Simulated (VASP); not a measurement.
# NiTe2 with r2SCAN: from relaxation to properties, part 4 of 7

Aim: relax NiTe2 with r2SCAN, compute its properties on that cell and hold them against experiment. The start is a cell from a database of measured crystal structures.

VASP 6.6.1, plane waves and PAW; the level of theory is named at each step.

Still holding for the runs below: This run allows spin, but its moments start at zero, where symmetry between the spins tends to hold them, although Ni can carry a moment. The k-mesh is coarse for a metal.

So far. Step 6 (The orders side by side): All patterns lost their moments. Runs that ended non-magnetic differ by up to 7.0 meV an atom among themselves, which is the error from the unlike meshes of the cells. The session goes on with moments started at or near zero. Step 7 (Full relaxation (r2SCAN)): It ends with a largest force of 0.008 eV/Å and a pressure of 0.04 GPa. The relaxed cell has a = 3.853, c = 5.386 Å (conventional setting).

The database entry behind the starting cell is an old determination (1938), so it need not match the best structure at ambient conditions.

**8. Density, ELF and potential (r2SCAN)**

Level of this step: r2SCAN, zero-moment start; plane waves and PAW (Ni, Te) (VASP).

A single point on the relaxed cell gives a clean self-consistent state, with density, ELF and potential written out.

INCAR

```
SYSTEM = NiTe2
PREC = Accurate
ENCUT = 400
EDIFF = 1E-06
NELM = 100
ISMEAR = 0
SIGMA = 0.05
LREAL = .FALSE.
ALGO = Normal
METAGGA = R2SCAN
LASPH = .TRUE.
NBANDS = 18
ISPIN = 2
MAGMOM = -0 -0 -0
LMAXMIX = 4
LORBIT = 11
LWAVE = .FALSE.
LCHARG = .TRUE.
ISIF = 2
LELF = .TRUE.
LVHAR = .TRUE.
```

POSCAR

```
NiTe2
1.0
    3.8531728570      0.0000000000      0.0000000000
   -1.9265864285      3.3369455793      0.0000000000
    0.0000000000      0.0000000000      5.3857728492
Ni Te
1 2
Direct
    0.0000000000      0.0000000000      0.0000000000
    0.3333333333      0.6666666667      0.2424745446
    0.6666666667      0.3333333333      0.7575254554
```

KPOINTS

```
Automatic mesh
0
Gamma
7 7 4
0 0 0
```

PAW data sets: Ni and Te (PBE family, release 64).

Run with:

```console
> mpirun -np 8 vasp_std
```

Log:

```text
[banner, memory and clock lines left out]
running    8 mpi-ranks, on    1 nodes
 distrk:  each k-point on    8 cores,    1 groups
 distr:  one band on    1 cores,    8 groups

 POSCAR found type information on POSCAR NiTe
 POSCAR found :  2 types and       3 ions
 [... a notice as in an earlier step ...]

 [... a notice as in an earlier step ...]

 LDA part: xc-table for (None), standard interpolation
|                                                                             |
|           W    W    AA    RRRRR   N    N  II  N    N   GGGG   !!!           |
|           W    W   A  A   R    R  NN   N  II  NN   N  G    G  !!!           |
|           W    W  A    A  R    R  N N  N  II  N N  N  G       !!!           |
|           W WW W  AAAAAA  RRRRR   N  N N  II  N  N N  G  GGG   !            |
|           WW  WW  A    A  R   R   N   NN  II  N   NN  G    G                |
|           W    W  A    A  R    R  N    N  II  N    N   GGGG   !!!           |
|                                                                             |
|     The number of bands has been changed from the values supplied in        |
|     The orbitals not found in the WAVECAR file will be initialized with     |
|     random numbers, which is usually adequate. For correlated               |
|     calculations, however, you should redo the groundstate calculation.     |
|     I found NBANDS = 18. Now, NBANDS = 24.                                  |
|                                                                             |

 POSCAR, INCAR and KPOINTS ok, starting setup
 FFT: planning ... GRIDC
 FFT: planning ... GRID_SOFT
 FFT: planning ... GRID
 WAVECAR not read
 entering main loop
       N       E                     dE             d eps       ncg     rms          rms(c)
DAV:   1     0.518903176670E+02    0.51890E+02   -0.75837E+03  2712   0.711E+02
DAV:   2    -0.602948401893E+02   -0.11219E+03   -0.10465E+03  3032   0.175E+02
DAV:   3    -0.674783942988E+02   -0.71836E+01   -0.71065E+01  3456   0.500E+01
DAV:   4    -0.676136071804E+02   -0.13521E+00   -0.13515E+00  3136   0.702E+00
DAV:   5    -0.676181998169E+02   -0.45926E-02   -0.45925E-02  3560   0.134E+00    0.136E+01
DAV:   6    -0.682829897912E+02   -0.66479E+00   -0.29192E+01  3296   0.852E+01    0.213E+01
DAV:   7    -0.636054601179E+02    0.46775E+01   -0.53664E+00  3448   0.483E+01    0.604E+00
DAV:   8    -0.636247754914E+02   -0.19315E-01   -0.19252E+00  3576   0.216E+01    0.482E+00
DAV:   9    -0.634976211069E+02    0.12715E+00   -0.40840E-01  3472   0.887E+00    0.117E+00
DAV:  10    -0.634979631373E+02   -0.34203E-03   -0.42136E-02  4224   0.231E+00    0.570E-01
DAV:  11    -0.634988224514E+02   -0.85931E-03   -0.48956E-03  3136   0.391E-01    0.206E-01
DAV:  12    -0.634988992432E+02   -0.76792E-04   -0.86935E-05  3776   0.991E-02    0.157E-01
DAV:  13    -0.634987063916E+02    0.19285E-03   -0.44863E-04  3352   0.353E-01    0.187E-02
DAV:  14    -0.634987176476E+02   -0.11256E-04   -0.24578E-05  3224   0.303E-02    0.110E-02
DAV:  15    -0.634987180469E+02   -0.39923E-06   -0.16632E-06  2568   0.196E-02
   1 F= -.63498718E+02 E0= -.63497433E+02  d E =-.257025E-02  mag=     0.0006
```

Run time: 23 s. Hardware: 8 MPI ranks of AMD EPYC 9R45, shared host; peak memory 0.85 GiB; 2.8 min of CPU time.

Parts of OUTCAR (step 8):

```text
   k-points           NKPTS =     28   k-points in BZ     NKDIM =     28   number of bands    NBANDS=     24

   ENCUT  =  400.0 eV  29.40 Ry    5.42 a.u.   6.28  6.28  8.78*2*pi/ulx,y,z

   NELECT =      22.0000    total number of electrons

 E-fermi :   7.7920

 spin component 1
 k-point     1 :       0.0000    0.0000    0.0000
  band No.  band energies     occupation
    ...
      4       3.9937      1.00000
      5       3.9938      1.00000
      6       5.4292      1.00000
      7       5.4292      1.00000
      8       5.9109      1.00000
      9       8.0522      0.00000
     10       8.0522      0.00000
     11       8.8650      0.00000
     12       8.8650      0.00000
     13      10.0407      0.00000
    ...

 k-point     2 :       0.1429    0.0000    0.0000
  band No.  band energies     occupation
    ...
      6       5.2516      1.00000
      7       5.3366      1.00000
      8       5.7944      1.00000
      9       6.6132      1.00000
     10       7.2305      1.00000
     11       8.2892      0.00000
     12       9.4128      0.00000
     13       9.8113      0.00000
     14      12.8518      0.00000
     15      13.9812      0.00000
    ...

  Total        0.0318043      0.0318043      0.0261050      0.0000000     -0.0000000      0.0000000
  in kB        0.7358354      0.7358354      0.6039745      0.0000000     -0.0000000      0.0000000
  external PRESSURE =       0.6918818 kB  Pullay stress =       0.0000000 kB

 POSITION                                       TOTAL-FORCE (eV/Angst)
 -----------------------------------------------------------------------------------
      0.00000      0.00000      0.00000         0.000000      0.000000      0.000000
     -0.00000      2.22463      1.30591        -0.000000     -0.000000     -0.009003
      1.92659      1.11232      4.07986         0.000000      0.000000      0.009003
 -----------------------------------------------------------------------------------
    total drift:                                0.000000      0.000000     -0.000000

  FREE ENERGIE OF THE ION-ELECTRON SYSTEM (eV)
  ---------------------------------------------------
  free  energy   TOTEN  =       -63.4987180469 eV

  energy  without entropy=      -63.4961477958  energy(sigma->0) =      -63.49743292

 magnetization (x)
# of ion       s       p       d       tot
------------------------------------------
    1        0.000  -0.000   0.000   0.000
    2        0.000  -0.000   0.000  -0.000
    3        0.000  -0.000   0.000  -0.000
--------------------------------------------------
tot          0.000  -0.000   0.001   0.000

[... 2 parts as in an earlier step ...]

[... 18 further parts left out ...]
```

With spin, VASP writes an ELF for each channel.

This step gave:

| Item | Value |
| --- | --- |
| SCF cycles | 15 |
| bands | 24 |
| free energy (TOTEN) | -63.4987 eV |
| energy at zero smearing | -63.4974 eV |
| pressure | 0.06919 GPa |
| moment of the cell, from the last line of the log | 0 μB |

Valence electrons inside each PAW sphere by angular momentum. Sphere charges, by row:

| atom | s (e) | p (e) | d (e) | tot (e) |
| --- | --- | --- | --- | --- |
| Ni1 | 0.447 | 0.53 | 8.387 | 9.364 |
| Te2 | 1.406 | 1.907 | 0.06 | 3.374 |
| Te3 | 1.406 | 1.907 | 0.06 | 3.374 |

ELF of up spins in the ac plane at fractional y = 0.000, with atoms of Ni within 0.2 Å of it. It is the smooth field of the valence electrons, not physical close to the nuclei.

Ten even steps from '0' (0.00) to '9' (0.78), each cell a mean:
```
00123444443200
00234666654210
22246888876322
22358999987422
22368999997532
11357999987421
01236899875311
00023566643100
00001233321000
00001233221000
00013455542100
00135788864210
11257999986421
22358999997532
22358999997532
22247888886422
11235677764321
00123444443200
00122333332200
```
Columns run along a (3.9 Å), rows up along c (5.4 Å). Atoms in or near the plane, at fractional coordinates: Ni at (0.00, 0.00).

Valence density in the ac plane at fractional y = 0.000, with atoms of Ni within 0.2 Å of it. It is the smooth field of the valence electrons, not physical close to the nuclei.

Values in e/Å³, 19 rows by 14 columns, each cell a mean:
```
10  7  2  1  0  0  0  0  0  0  0  1  3  8
 4  3  1  0  0  0  0  0  0  0  0  0  1  3
 1  1  0  0  0  0  0  0  0  0  0  0  0  1
 0  0  0  0  0  0  0  0  0  0  0  0  0  0
 0  0  0  0  0  0  0  0  0  0  0  0  0  0
 0  0  0  0  0  0  0  0  0  0  0  0  0  0
 0  0  0  0  0  0  0  0  0  0  0  0  0  0
 0  0  0  0  0  0  0  0  0  0  0  0  0  0
 0  0  0  0  0  0  0  0  0  0  0  0  0  0
 0  0  0  0  0  0  0  0  0  0  0  0  0  0
 0  0  0  0  0  0  0  0  0  0  0  0  0  0
 0  0  0  0  0  0  0  0  0  0  0  0  0  0
 0  0  0  0  0  0  0  0  0  0  0  0  0  0
 0  0  0  0  0  0  0  0  0  0  0  0  0  0
 0  0  0  0  0  0  0  0  0  0  0  0  0  0
 1  0  0  0  0  0  0  0  0  0  0  0  0  0
 3  2  1  0  0  0  0  0  0  0  0  0  1  2
 9  6  2  1  0  0  0  0  0  0  0  1  3  7
13  9  3  1  0  0  0  0  0  0  0  1  5 10
```
Columns run along a (3.9 Å), rows up along c (5.4 Å). Atoms in or near the plane, at fractional coordinates: Ni at (0.00, 0.00).

Electrostatic potential energy in the ac plane at fractional y = 0.000, with atoms of Ni within 0.2 Å of it. With pseudopotentials it is smooth inside the atoms' cores, unlike the true potential.

Values in eV, 19 rows by 14 columns, each cell a mean:
```
-68 -64 -30  -9  -1   0   1   1   1   0  -3 -13 -43 -66
-48 -37 -16  -5  -1   0  -1  -1  -1   0  -1  -7 -22 -41
-13 -10  -5  -1  -1  -2  -4  -4  -3  -2  -1  -2  -6 -11
 -2  -1   0   0  -1  -4  -5  -6  -5  -3  -1   0   0  -1
  2   2   2   1  -1  -4  -6  -7  -5  -3   0   1   2   2
  3   3   3   2   0  -3  -4  -5  -4  -2   0   2   3   3
  4   4   3   2   1  -1  -2  -3  -2   0   1   3   3   4
  4   4   4   3   2   1   1   0   1   2   2   3   4   4
  4   4   4   3   3   2   2   2   2   2   3   4   4   4
  4   4   4   3   3   2   2   2   2   3   3   4   4   4
  4   4   4   3   2   2   1   1   1   2   3   3   4   4
  4   4   3   3   2   0  -1  -2  -1   0   2   3   4   4
  4   3   3   2   0  -2  -4  -4  -4  -2   1   2   3   3
  3   3   2   1  -1  -3  -5  -6  -5  -3   0   2   3   3
  0   0   1   1  -1  -3  -5  -6  -5  -3   0   1   1   0
 -8  -6  -3  -1  -1  -3  -4  -5  -4  -2  -1  -1  -4  -7
-35 -25 -11  -3  -1  -1  -2  -2  -2  -1  -1  -5 -15 -29
-68 -60 -27  -8  -1   0   0   0   0   0  -2 -12 -38 -63
-68 -68 -37 -10  -2   1   1   1   1   0  -3 -15 -51 -68
```
Columns run along a (3.9 Å; values clipped at the 3rd and 97th percentile), rows up along c (5.4 Å). Atoms in or near the plane, at fractional coordinates: Ni at (0.00, 0.00).

In this run the pressure is 0.07 GPa, small enough to go on.

**9. Band structure (r2SCAN)**

The mesh alone shows little of the dispersion and can miss band extrema, so KPOINTS_OPT adds a path through the symmetry points after the self-consistent cycle.

Edit INCAR of step 8 so:

```diff
@@ -11,3 +11,3 @@
 LASPH = .TRUE.
-NBANDS = 18
+NBANDS = 25
 ISPIN = 2
@@ -17,5 +17,3 @@
 LWAVE = .FALSE.
-LCHARG = .TRUE.
-ISIF = 2
-LELF = .TRUE.
-LVHAR = .TRUE.
+LCHARG = .FALSE.
+KPAR = 8
```

POSCAR is that of step 8.

KPOINTS is that of step 8.

KPOINTS_OPT

```
Line mode
16
Line-mode
Reciprocal
  0.00000000   0.00000000   0.00000000 GAMMA
  0.50000000   0.00000000   0.00000000 M

  0.50000000   0.00000000   0.00000000 M
  0.33333333   0.33333333   0.00000000 K

  0.33333333   0.33333333   0.00000000 K
  0.00000000   0.00000000   0.00000000 GAMMA

  0.00000000   0.00000000   0.00000000 GAMMA
  0.00000000   0.00000000   0.50000000 A

  0.00000000   0.00000000   0.50000000 A
  0.50000000   0.00000000   0.50000000 L

  0.50000000   0.00000000   0.50000000 L
  0.33333333   0.33333333   0.50000000 H

  0.33333333   0.33333333   0.50000000 H
  0.00000000   0.00000000   0.50000000 A

  0.50000000   0.00000000   0.50000000 L
  0.50000000   0.00000000   0.00000000 M

  0.33333333   0.33333333   0.00000000 K
  0.33333333   0.33333333   0.50000000 H
```

Run with:

```console
> mpirun -np 8 vasp_std
```

Log:

```text
[... set-up lines as in an earlier step ...]
 entering main loop
       N       E                     dE             d eps       ncg     rms          rms(c)
DAV:   1     0.532989884403E+02    0.53299E+02   -0.74482E+03  2808   0.677E+02
DAV:   2    -0.598114990047E+02   -0.11311E+03   -0.10502E+03  3133   0.172E+02
DAV:   3    -0.674639753153E+02   -0.76525E+01   -0.75559E+01  3512   0.496E+01
DAV:   4    -0.676133912128E+02   -0.14942E+00   -0.14930E+00  3364   0.701E+00
DAV:   5    -0.676181979162E+02   -0.48067E-02   -0.48064E-02  3644   0.133E+00    0.136E+01
DAV:   6    -0.682880068378E+02   -0.66981E+00   -0.28456E+01  3382   0.818E+01    0.213E+01
DAV:   7    -0.636039116151E+02    0.46841E+01   -0.52036E+00  3605   0.464E+01    0.599E+00
DAV:   8    -0.636252349486E+02   -0.21323E-01   -0.18843E+00  3649   0.207E+01    0.480E+00
DAV:   9    -0.634973292072E+02    0.12791E+00   -0.40070E-01  3545   0.853E+00    0.120E+00
DAV:  10    -0.634980112898E+02   -0.68208E-03   -0.41464E-02  4287   0.221E+00    0.591E-01
DAV:  11    -0.634988236903E+02   -0.81240E-03   -0.47599E-03  3156   0.376E-01    0.206E-01
DAV:  12    -0.634989150188E+02   -0.91328E-04   -0.93362E-05  3925   0.105E-01    0.162E-01
DAV:  13    -0.634987064597E+02    0.20856E-03   -0.37133E-04  3430   0.311E-01    0.244E-02
DAV:  14    -0.634987169848E+02   -0.10525E-04   -0.30984E-05  4103   0.397E-02    0.148E-02
DAV:  15    -0.634987177241E+02   -0.73922E-06   -0.33762E-06  2960   0.260E-02
   1 F= -.63498718E+02 E0= -.63497433E+02  d E =-.257041E-02  mag=     0.0008
 Start KPOINTS_OPT (optional k-point list driver)
k-point batch [1-28\144]
       N       E                     dE             ncg
DAV:   1     0.539562768792E+04   -0.72379E+04     2800
DAV:   2     0.219220509397E+04   -0.32034E+04     3096
DAV:   3     0.197365453477E+04   -0.21855E+03     3610
DAV:   4     0.196928214791E+04   -0.43724E+01     3505
DAV:   5     0.196914288745E+04   -0.13926E+00     3744
DAV:   6     0.196913533519E+04   -0.75523E-02     4012
DAV:   7     0.196913518342E+04   -0.15176E-03     3821
DAV:   8     0.196913517909E+04   -0.43312E-05     2659
DAV:   9     0.196913517897E+04   -0.11759E-06     2566
[...]
k-point batch [141-144\144]
       N       E                     dE             ncg
DAV:   1     0.162213385831E+05   -0.20780E+04      400
DAV:   2     0.157734904435E+05   -0.44785E+03      496
DAV:   3     0.157455657899E+05   -0.27925E+02      444
DAV:   4     0.157450107812E+05   -0.55501E+00      536
DAV:   5     0.157449896728E+05   -0.21108E-01      542
DAV:   6     0.157449884180E+05   -0.12548E-02      624
DAV:   7     0.157449883938E+05   -0.24171E-04      552
DAV:   8     0.157449883930E+05   -0.88315E-06      416
```

Elapsed: 74 s, on 8 MPI ranks; peak memory 2 GiB.

Parts of OUTCAR (step 9):

```text
   k-points           NKPTS =     28   k-points in BZ     NKDIM =     28   number of bands    NBANDS=     25

   NELECT =      22.0000    total number of electrons

 E-fermi :   7.7920

 spin component 1
 k-point     1 :       0.0000    0.0000    0.0000
  band No.  band energies     occupation
    ...
      4       3.9937      1.00000
      5       3.9937      1.00000
      6       5.4292      1.00000
      7       5.4292      1.00000
      8       5.9109      1.00000
      9       8.0522      0.00000
     10       8.0522      0.00000
     11       8.8649      0.00000
     12       8.8649      0.00000
     13      10.0406      0.00000
    ...

 k-point     2 :       0.1429    0.0000    0.0000
  band No.  band energies     occupation
    ...
      6       5.2516      1.00000
      7       5.3366      1.00000
      8       5.7944      1.00000
      9       6.6132      1.00000
     10       7.2305      1.00000
     11       8.2891      0.00000
     12       9.4127      0.00000
     13       9.8112      0.00000
     14      12.8518      0.00000
     15      13.9812      0.00000
    ...

  Total        0.0283407      0.0283407      0.0217819      0.0000000      0.0000000      0.0000000
  in kB        0.6557012      0.6557012      0.5039534      0.0000000      0.0000000      0.0000000
  external PRESSURE =       0.6051186 kB  Pullay stress =       0.0000000 kB

 POSITION                                       TOTAL-FORCE (eV/Angst)
 -----------------------------------------------------------------------------------
      0.00000      0.00000      0.00000        -0.000000      0.000000      0.000000
     -0.00000      2.22463      1.30591        -0.000000      0.000000     -0.008962
      1.92659      1.11232      4.07986         0.000000     -0.000000      0.008962
 -----------------------------------------------------------------------------------
    total drift:                                0.000000      0.000000     -0.000000

  FREE ENERGIE OF THE ION-ELECTRON SYSTEM (eV)
  ---------------------------------------------------
  free  energy   TOTEN  =       -63.4987177241 eV

  energy  without entropy=      -63.4961473114  energy(sigma->0) =      -63.49743252

 magnetization (x)
# of ion       s       p       d       tot
------------------------------------------
    1        0.000  -0.000   0.001   0.001
    2        0.000  -0.000   0.000  -0.000
    3        0.000  -0.000   0.000  -0.000
--------------------------------------------------
tot          0.000  -0.000   0.001   0.001

[... 8 parts as in an earlier step ...]

[... 13 further parts left out ...]
```

Spin-orbit coupling is off here; with elements this heavy it splits and shifts levels by tenths of an eV or more.

This step gave:

- bands: 25
- pressure: 0.06051 GPa

Both spin channels agree. The electronic bands at the labelled points (eV, zero at the Fermi level; # counts the bands kept):

| point | #6 | #7 | #8 | #9 | #10 | #11 | #12 | #13 |
| --- | --- | --- | --- | --- | --- | --- | --- | --- |
| Γ | -1.88 | 0.26 | 0.26 | 1.07 | 1.07 | 2.25 | 4.24 | 6.15 |
| 0.53 of the way | -2.27 | -1.79 | -1.43 | -0.68 | 1.33 | 1.93 | 4.19 | 7.07 |
| M | -2.99 | -2.25 | -2.18 | -1.87 | 0.11 | 2.02 | 3.54 | 6.25 |
| 0.53 of the way | -2.60 | -2.23 | -2.09 | -1.43 | -0.08 | 0.63 | 4.03 | 5.45 |
| K | -2.30 | -2.28 | -1.65 | -1.65 | -0.29 | -0.29 | 3.51 | 7.94 |
| 0.47 of the way | -2.26 | -2.02 | -1.86 | 0.07 | 0.52 | 1.35 | 4.87 | 6.15 |
| Γ | -1.88 | 0.26 | 0.26 | 1.07 | 1.07 | 2.25 | 4.24 | 6.15 |
| 0.47 of the way | -1.87 | 0.01 | 0.01 | 1.05 | 1.38 | 1.38 | 4.50 | 6.25 |
| A | -1.75 | -0.89 | -0.20 | -0.20 | 1.69 | 1.69 | 5.06 | 5.78 |
| 0.47 of the way | -2.11 | -1.11 | -0.87 | -0.65 | 0.53 | 0.95 | 4.44 | 5.86 |
| L | -2.25 | -2.19 | -2.15 | -0.52 | 0.63 | 1.20 | 4.56 | 5.40 |
| 0.53 of the way | -2.35 | -2.22 | -1.94 | -1.69 | 1.51 | 1.90 | 5.66 | 6.66 |
| H | -2.61 | -2.25 | -1.96 | -1.96 | 2.04 | 2.04 | 7.13 | 7.13 |
| 0.47 of the way | -2.18 | -1.56 | -1.46 | -1.16 | 0.74 | 1.27 | 5.60 | 6.49 |
| A | -1.75 | -0.89 | -0.20 | -0.20 | 1.69 | 1.69 | 5.06 | 5.78 |
| jump to L | -2.25 | -2.19 | -2.15 | -0.52 | 0.63 | 1.20 | 4.56 | 5.40 |
| 0.47 of the way | -2.35 | -2.25 | -2.18 | -1.34 | 1.02 | 1.21 | 3.69 | 4.90 |
| M | -2.99 | -2.25 | -2.18 | -1.87 | 0.11 | 2.02 | 3.54 | 6.25 |
| jump to K | -2.30 | -2.28 | -1.65 | -1.65 | -0.29 | -0.29 | 3.51 | 7.94 |
| 0.53 of the way | -2.79 | -2.26 | -1.86 | -1.86 | 0.90 | 0.90 | 5.06 | 8.18 |
| H | -2.61 | -2.25 | -1.96 | -1.96 | 2.04 | 2.04 | 7.13 | 7.13 |

Of the projections kept (Ni, Te), the largest for each band there; the rest of the weight can lie on other orbitals:

| point | #6 | #7 | #8 | #9 | #10 | #11 | #12 | #13 |
| --- | --- | --- | --- | --- | --- | --- | --- | --- |
| Γ | Ni 0.96 | Te 0.85 | Te 0.85 | Te 0.51 | Te 0.51 | Te 0.99 | Te 0.75 | Ni 0.56 |
| M | Te 0.82 | Ni 1.00 | Ni 0.99 | Ni 0.87 | Ni 0.68 | Te 0.62 | Ni 0.61 | Te 0.65 |
| K | Ni 0.99 | Te 0.78 | Ni 0.82 | Ni 0.82 | Ni 0.74 | Ni 0.74 | Ni 0.60 | Te 0.73 |
| Γ | Ni 0.96 | Te 0.85 | Te 0.85 | Te 0.51 | Te 0.51 | Te 0.99 | Te 0.75 | Ni 0.56 |
| A | Te 0.95 | Ni 0.64 | Te 0.89 | Te 0.89 | Te 0.54 | Te 0.54 | Te 0.62 | Ni 0.51 |
| L | Ni 1.00 | Ni 0.98 | Ni 0.96 | Te 0.87 | Ni 0.52 | Ni 0.54 | Te 0.52 | Te 0.92 |

There is no gap at this level.

[end of part 4 of 7]

[Lines on the potential files, build, host, timing and source positions are cut from VASP's logs without a mark.]

[Logs are printed without paths, hosts, clocks, repeated set-up lines and the standing remarks that a program may print on its own settings, such as how far it seeks lower states.]

[Hosts, paths, dates, database ids (printed as entryN), source tags and the programs' standing remarks are cut or masked in the printed files.]

[A measured line is paired with the nearest computed mode of its activity, which favours agreement.]

[In band tables of VASP the shares of atoms and orbitals are scaled to a sum of 1 inside the atoms' spheres.]
